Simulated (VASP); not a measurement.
# TePd in VASP: a series of runs

TePd is run at these levels: PBEsol+D4, PBE; tasks: single point.

Program: VASP 6.6.1. These are calculated values, not measurements. Logs are shortened: lines on timing, memory, paths and dates and some standing lists are left out, and cuts for length are marked.

**1. The cell of the first run**

The structure is cubic, space group F-43m (No. 216). The conventional cell has a = 5.950 Å, b = 5.950 Å, c = 5.950 Å, α = 90.00°, β = 90.00°, γ = 90.00°. Pd (site symmetry -43m) has 4 Te at 2.58 Å within 3.4 Å. Within 3.4 Å of Te (site symmetry -43m) lie 4 Pd at 2.58 Å.

**2. Single point, PBEsol+D4**

File INCAR:

```
SYSTEM = TePd
PREC = Accurate
ENCUT = 500
EDIFF = 1E-6
ISMEAR = -1
SIGMA = 0.05
LREAL = .False.
LASPH = .True.
NELM = 120
ALGO = Normal
ISIF = 2
LWAVE = .False.
LCHARG = .True.
GGA = PS
IVDW = 13
LELF = .True.
LVHAR = .True.
NBANDS = 15
GGA_COMPAT = .False.
```

File KPOINTS:

```
regular mesh
0
Gamma
  7 7 7
  0 0 0
```

File POSCAR:

```
TePd
1.0
    0.0000000000      2.9751715973      2.9751715973
    2.9751715973      0.0000000000      2.9751715973
    2.9751715973      2.9751715973      0.0000000000
Pd Te
1 1
Direct
    0.0000000000      0.0000000000      0.0000000000
    0.2500000000      0.2500000000      0.2500000000
```

Potentials or basis: VASP PAW PBE potentials, release 64 (Pd, Te).

Started as:

```sh
$ cat potpaw_PBE.64/Pd/POTCAR potpaw_PBE.64/Te/POTCAR > POTCAR
$ mpirun -np 1 vasp_std > vasp.out
```

OUTCAR:

```text
SYSTEM = TePd
   PREC = Accurate
   ENCUT = 500
   EDIFF = 1E-6
   ISMEAR = -1
   LREAL = .False.
   LASPH = .True.
   NELM = 120
   ISIF = 2
   GGA = PS
   IVDW = 13

 ion  position               nearest neighbor table
   1  0.000  0.000  0.000-   2 2.58   2 2.58   2 2.58   2 2.58
   2  0.250  0.250  0.250-   1 2.58   1 2.58   1 2.58   1 2.58

  LATTYP: Found a face centered cubic cell.
 ALAT       =     5.9503431946

  Lattice vectors:

 A1 = (   0.0000000000,   2.9751715973,   2.9751715973)
 A2 = (   2.9751715973,   0.0000000000,   2.9751715973)
 A3 = (   2.9751715973,   2.9751715973,   0.0000000000)

Analysis of symmetry for initial positions (statically):
=====================================================================
 Subroutine PRICEL returns:
 Original cell was already a primitive cell.

 Routine SETGRP: Setting up the symmetry group for a
 face centered cubic supercell.

 Subroutine GETGRP returns: Found 24 space group operations
 (whereof 24 operations were pure point group operations)
 out of a pool of 48 trial point group operations.

The static configuration has the point symmetry T_d .

Analysis of symmetry for dynamics (positions and initial velocities):
=====================================================================
 Subroutine PRICEL returns:
 Original cell was already a primitive cell.

 Routine SETGRP: Setting up the symmetry group for a
 face centered cubic supercell.

 Subroutine GETGRP returns: Found 24 space group operations
 (whereof 24 operations were pure point group operations)
 out of a pool of 48 trial point group operations.

The dynamic configuration has the point symmetry T_d .

 Subroutine INISYM returns: Found 24 space group operations
 (whereof 24 operations are pure point group operations),
 and found     1 'primitive' translations

----------------------------------------------------------------------------------------

                                     Primitive cell

  volume of cell :      52.6703

  direct lattice vectors                    reciprocal lattice vectors
     0.000000000  2.975171597  2.975171597    -0.168057533  0.168057533  0.168057533
     2.975171597  0.000000000  2.975171597     0.168057533 -0.168057533  0.168057533
     2.975171597  2.975171597  0.000000000     0.168057533  0.168057533 -0.168057533

  length of vectors
     4.207528023  4.207528023  4.207528023     0.291084186  0.291084186  0.291084186

  position of ions in fractional coordinates (direct lattice)
     0.000000000  0.000000000  0.000000000
     0.250000000  0.250000000  0.250000000

  ion indices of the primitive-cell ions
   primitive index   ion index
                 1           1
[... 81 lines left out ...]
   EMIN   =  10.00;   EMAX   =-10.00  energy-range for DOS
   EFERMI =   0.00;   METHOD = LEGACY
   ISMEAR =    -1;   SIGMA  =   0.05  broadening in eV -4-tet -1-fermi 0-gaus
   EFERMI_NEDOS =   21; number of points for ismear=-14 and -15
   IALGO  =     38    algorithm
   IMIX   =      4    mixing-type and parameters
     AMIX     =   0.40;   BMIX     =  1.00
     AMIX_MAG =   1.60;   BMIX_MAG =  1.00
  volume/ion in A,a.u.               =      26.34       177.72
  Fermi-wavevector in a.u.,A,eV,Ry     =   1.100507  2.079657 16.478229  1.211116
  Thomas-Fermi vector in A             =   2.236919
   LORBIT       =      0    0 simple, 1 ext, 2 COOP (PROOUT), +10 PAW based schemes
   GGA     = PS    functional components
   LHFCALC =     F    Hartree Fock is set to
   AEXX    =    0.0000 exact exchange contribution
   IVDW    =    13    specifies the selected vdW correction
   LEPSILON=     F    determine dielectric tensor
   LRPA    =     F    only Hartree local field effects (RPA)
 non-spin polarized calculation
  energy-cutoff  :      500.00
  volume of cell :       52.67
 maximum number of plane-waves:      1363
   NGX = 15   NGY = 15   NGZ = 15

 number of electron      15.9999998 magnetization

 Free energy of the ion-electron system (eV)
  ---------------------------------------------------
  ext. energy  EPLUGINS =         0.00000000
  ---------------------------------------------------
  free energy    TOTEN  =        -9.71316723 eV

  energy without entropy =       -9.69175410  energy(sigma->0) =       -9.70246067

 E-fermi :   5.9244     XC(G=0):  -9.9983

 val. band max:        5.8864819524   @ k =  -0.2857   0.1429   0.0000
 cond. band min:       5.9603618672   @ k =  -0.1429   0.1429   0.0000
 fundamental gap:      0.0738799148
 Fermi energy:         5.9243775996

 k-point     1 :       0.0000    0.0000    0.0000
  band No.  band energies     occupation
      1      -6.4014      2.00000
      2       1.3943      2.00000
      3       1.3943      2.00000
      4       1.3943      2.00000
      5       3.1354      2.00000
      6       3.1354      2.00000
      7       8.2777      0.00000
      8       8.2777      0.00000
      9       8.2777      0.00000
     10       8.8470      0.00000
     11      12.0621      0.00000
     12      12.0621      0.00000
     13      12.0621      0.00000
     14      15.5957      0.00000
[... 329 lines left out ...]
      2       1.2072      2.00000
      3       1.6736      2.00000
      4       2.2095      2.00000
      5       2.9377      2.00000
      6       3.2515      2.00000
      7       3.8515      2.00000
      8       4.1957      2.00000
      9       5.3541      1.99998
     10      11.4120      0.00000
     11      12.8117      0.00000
     12      13.7172      0.00000
     13      14.2112      0.00000
     14      17.4926      0.00000
     15      18.1516      0.00000

------------------------ aborting loop because EDIFF is reached ----------------------------------------

  DFT-D4 for vdW energy calculation

  Edisp (eV):   -0.55076

  FORCE on cell =-STRESS in cart. coord.  units (eV):
  Direction    XX          YY          ZZ          XY          YZ          ZX
  --------------------------------------------------------------------------------------
  -------------------------------------------------------------------------------------
  Total      -0.00810    -0.00810    -0.00810     0.00000     0.00000     0.00000
  in kB      -0.24650    -0.24650    -0.24650     0.00000     0.00000     0.00000
  external pressure =       -0.25 kB  Pullay stress =        0.00 kB

 VOLUME and BASIS-vectors are now :
 -----------------------------------------------------------------------------
  energy-cutoff  :      500.00
  volume of cell :       52.67
      direct lattice vectors                 reciprocal lattice vectors
     0.000000000  2.975171597  2.975171597    -0.168057533  0.168057533  0.168057533
     2.975171597  0.000000000  2.975171597     0.168057533 -0.168057533  0.168057533
     2.975171597  2.975171597  0.000000000     0.168057533  0.168057533 -0.168057533

 POSITION                                       TOTAL-FORCE (eV/Angst)
 -----------------------------------------------------------------------------------
      0.00000      0.00000      0.00000         0.000000      0.000000      0.000000
      1.48759      1.48759      1.48759        -0.000000     -0.000000     -0.000000
 -----------------------------------------------------------------------------------
    total drift:                                0.000000      0.000000      0.000000

  FREE ENERGIE OF THE ION-ELECTRON SYSTEM (eV)
  ---------------------------------------------------
  free  energy   TOTEN  =       -10.2639233925 eV

  energy  without entropy=      -10.2425102593  energy(sigma->0) =      -10.25321683
```

OSZICAR:

```text
N       E                     dE             d eps       ncg     rms          rms(c)
DAV:   1     0.718708278617E+02    0.71871E+02   -0.63526E+03   600   0.865E+02
DAV:   2    -0.754040897044E+01   -0.79411E+02   -0.72536E+02   740   0.183E+02
DAV:   3    -0.986646532259E+01   -0.23261E+01   -0.23132E+01   761   0.325E+01
DAV:   4    -0.989786261596E+01   -0.31397E-01   -0.31395E-01   860   0.384E+00
DAV:   5    -0.989831435151E+01   -0.45174E-03   -0.45173E-03   803   0.392E-01    0.772E+00
DAV:   6    -0.976697830734E+01    0.13134E+00   -0.72620E-01   663   0.861E+00    0.459E+00
DAV:   7    -0.972666060452E+01    0.40318E-01   -0.13284E-01   642   0.395E+00    0.260E+00
DAV:   8    -0.971332083047E+01    0.13340E-01   -0.31861E-02   754   0.157E+00    0.343E-01
DAV:   9    -0.971324850780E+01    0.72323E-04   -0.73793E-04   793   0.187E-01    0.292E-01
DAV:  10    -0.971317881444E+01    0.69693E-04   -0.17826E-04   712   0.797E-02    0.703E-02
DAV:  11    -0.971316444565E+01    0.14369E-04   -0.72519E-05   705   0.580E-02    0.251E-02
DAV:  12    -0.971316665858E+01   -0.22129E-05   -0.51758E-06   740   0.163E-02    0.138E-02
DAV:  13    -0.971316723499E+01   -0.57641E-06   -0.97191E-07   552   0.102E-02
   1 F= -.10263923E+02 E0= -.10253217E+02  d E =-.214131E-01
```

stdout:

```text
POSCAR found type information on POSCAR PdTe
 POSCAR found :  2 types and       2 ions
 scaLAPACK will be used
 -----------------------------------------------------------------------------
|                                                                             |
|                                                                             |
|     You enforced a specific xc type in the INCAR file but a different       |
|     I HOPE YOU KNOW WHAT YOU ARE DOING!                                     |
|                                                                             |
 -----------------------------------------------------------------------------

 LDA part: xc-table for (Slater+PW92), standard interpolation
 POSCAR, INCAR and KPOINTS ok, starting setup
 FFT: planning ... GRIDC
 FFT: planning ... GRID_SOFT
 FFT: planning ... GRID
 WAVECAR not read
 entering main loop
```

Wall time 13 s (1 thread of Intel Xeon 8481C, shared host); peak memory 0.18 GiB.

Results:

```yaml
Free_energy: -10.2639 eV
Pressure: 0.0 GPa
Band_gap_on_the_k_mesh: zero (bands 8 and 9 overlap by 3.37 eV)
Dispersion_energy_per_atom: -0.275 eV
```

Levels at points of the mesh, in eV from the Fermi level:
| k point | band 5 | band 6 | band 7 | band 8 | band 9 | band 10 | band 11 | band 12 |
| --- | --- | --- | --- | --- | --- | --- | --- | --- |
| (0.00, 0.00, 0.00) | -2.79 | -2.79 | 2.35 | 2.35 | 2.35 | 2.92 | 6.14 | 6.14 |

Caveat: the PAW data sets were made with another functional, which shifts forces and pressure a little; spin-orbit coupling is left out, which moves the levels of the heavy elements.

**3. Single point, PBE**

This run uses another cell than the first one, of 37.01 Å³/atom.

File INCAR:

```
PREC = Accurate
ENCUT = 500
EDIFF = 1E-6
ISMEAR = -1
SIGMA = 0.05
LREAL = False
LASPH = True
NELM = 120
ALGO = Normal
ISIF = 2
LWAVE = False
LCHARG = True
GGA = PE
LELF = True
LVHAR = True
NBANDS = 15
GGA_COMPAT = False
```

File KPOINTS:

```
Automatic mesh
0
Gamma
  7 7 7
```

File POSCAR:

```
TePd
1.0
    0.0000000000      3.3325240954      3.3325240954
    3.3325240954      0.0000000000      3.3325240954
    3.3325240954      3.3325240954      0.0000000000
Pd Te
1 1
Direct
    0.0000000000      0.0000000000      0.0000000000
    0.2500000000      0.2500000000      0.2500000000
```

Potentials or basis: VASP PAW PBE potentials, release 64 (Pd, Te).

Started as:

```sh
$ cat potpaw_PBE.64/Pd/POTCAR potpaw_PBE.64/Te/POTCAR > POTCAR
$ mpirun -np 1 vasp_std > vasp.out
```

It took 20 s on 1 thread of Intel Xeon 8481C, shared host; peak memory 0.21 GiB.

It converged, with:

| Quantity | Value |
| --- | --- |
| Free energy | -7.9514 eV |
| Pressure | -9.2 GPa |
| Band gap on the k mesh | zero (bands 8 and 9 overlap by 1.85 eV) |

Levels at points of the mesh, in eV from the Fermi level:
```tsv
k point	band 5	band 6	band 7	band 8	band 9	band 10	band 11	band 12
(0.00, 0.00, 0.00)	-1.73	-1.73	1.28	1.28	1.28	1.96	5.91	5.91
```

Caveat: the cell stands under tension; spin-orbit coupling is left out, which moves the levels of the heavy elements.

**4. Single point, PBE**

This run uses another cell than the first one, of 34.83 Å³/atom.

File INCAR:

```
PREC     = Accurate       # precision mode
ENCUT    = 500            # plane-wave cutoff, eV
EDIFF    = 1E-6           # SCF threshold, eV
ISMEAR   = -1             # smearing method
SIGMA    = 0.05           # smearing width, eV
LREAL    = False          # projectors in reciprocal space
LASPH    = True           # aspherical terms in the spheres
NELM     = 120            # most SCF steps
ALGO     = Normal         # electronic algorithm
ISIF     = 2              # what is computed and relaxed
LWAVE    = False          # write WAVECAR
LCHARG   = False          # write CHGCAR
GGA      = PE             # functional
NBANDS   = 15             # bands
GGA_COMPAT= False
```

KPOINTS is that of step 3.

File POSCAR:

```
TePd
1.0
    0.0000000000      3.2658556514      3.2658556514
    3.2658556514      0.0000000000      3.2658556514
    3.2658556514      3.2658556514      0.0000000000
Pd Te
1 1
Direct
    0.0000000000      0.0000000000      0.0000000000
    0.2500000000      0.2500000000      0.2500000000
```

Started as:

```sh
$ cat potpaw_PBE.64/Pd/POTCAR potpaw_PBE.64/Te/POTCAR > POTCAR
$ mpirun -np 1 vasp_std > vasp.out
```

It took 18 s on 1 thread of Intel Xeon 8481C, shared host; peak memory 0.21 GiB.

It converged, with:

```
Free energy            : -8.1940 eV
Pressure               : -8.6 GPa
Band gap on the k mesh : zero (bands 8 and 9 overlap by 2.07 eV)
```

Levels at points of the mesh, in eV from the Fermi level:
| k point | band 5 | band 6 | band 7 | band 8 | band 9 | band 10 | band 11 | band 12 |
| --- | --- | --- | --- | --- | --- | --- | --- | --- |
| (0.00, 0.00, 0.00) | -1.88 | -1.88 | 1.44 | 1.44 | 1.44 | 2.11 | 5.95 | 5.95 |

Caveat: the cell stands under tension; spin-orbit coupling is left out, which moves the levels of the heavy elements.

**5. Single point, PBE (atoms moved at random)**

File INCAR:

```
SYSTEM = TePd
  ALGO = Normal
  EDIFF = 1E-6
  ENCUT = 500
  GGA = PE
  GGA_COMPAT = .FALSE.
  ISIF = 2
  ISMEAR = -1
  LASPH = .TRUE.
  LCHARG = .FALSE.
  LREAL = .FALSE.
  LWAVE = .FALSE.
  NBANDS = 15
  NELM = 120
  PREC = Accurate
  SIGMA = 0.05
```

File KPOINTS:

```
k-points
0
G
  7 7 7
  0 0 0
```

File POSCAR:

```
TePd
1.0
    0.0000000000      3.3105989600      3.3105989600
    3.3105989600      0.0000000000      3.3105989600
    3.3105989600      3.3105989600      0.0000000000
Pd Te
1 1
Direct
    0.0022460000     -0.0002850000      0.0013300000
    0.2433370000      0.2427430000      0.2645590000
```

Started as:

```sh
$ cat potpaw_PBE.64/Pd/POTCAR potpaw_PBE.64/Te/POTCAR > POTCAR
$ mpirun -np 1 vasp_std > vasp.out
```

Wall time 1.9 min (1 thread of Intel Xeon 8481C, shared host); peak memory 0.35 GiB.

The run converged. Its results:

* Free energy: -8.0317 eV
* Pressure: -9.0 GPa
* Largest force: 0.088 eV/Å
* Band gap on the k mesh: zero (bands 8 and 9 overlap by 1.91 eV)

Forces on the atoms (eV/Å):
```
Pd   0.034  0.026 -0.077
Te  -0.034 -0.026  0.077
```

Stress tensor (GPa, compression positive):
```
-9.02 -0.08  0.01
-0.08 -9.02  0.02
 0.01  0.02 -9.02
```

Levels at points of the mesh, in eV from the Fermi level:
| k point | band 5 | band 6 | band 7 | band 8 | band 9 | band 10 | band 11 | band 12 |
| --- | --- | --- | --- | --- | --- | --- | --- | --- |
| (0.00, 0.00, 0.00) | -1.78 | -1.77 | 1.29 | 1.33 | 1.36 | 2.01 | 5.92 | 5.92 |

Caveat: the cell differs from its parent crystal (atoms moved at random); the cell stands under tension; spin-orbit coupling is left out, which moves the levels of the heavy elements.

**6. The runs side by side**

| level | cell | gap on the mesh (eV) | pressure (GPa) |
| --- | --- | --- | --- |
| PBEsol+D4 | a = 4.208 Å, angles 60.0°, 2 atoms, atomic positions A | none | 0.0 |
| PBE | a = 4.713 Å, angles 60.0°, 2 atoms, atomic positions A | none | -9.2 |
| PBE | a = 4.619 Å, angles 60.0°, 2 atoms, atomic positions A | none | -8.6 |
| PBE | a = 4.682 Å, angles 60.0°, 2 atoms, atomic positions B | none | -9.0 |

Alike in all rows: task single point; potentials or basis VASP PAW PBE potentials, release 64 (Pd, Te); no spin polarisation; k mesh 7 × 7 × 7; cutoff (eV) 500; smearing fermi-dirac 0.05 eV.

Caveats: spin-orbit coupling is left out, which moves the levels of the heavy elements; the cell stands under tension (at least some runs); the PAW data sets were made with another functional, which shifts forces and pressure a little (at least some runs).

Absolute energies hang on the potentials; compare differences alone.

The gap in the log of VASP goes by the Fermi energy; the results here count the filled bands.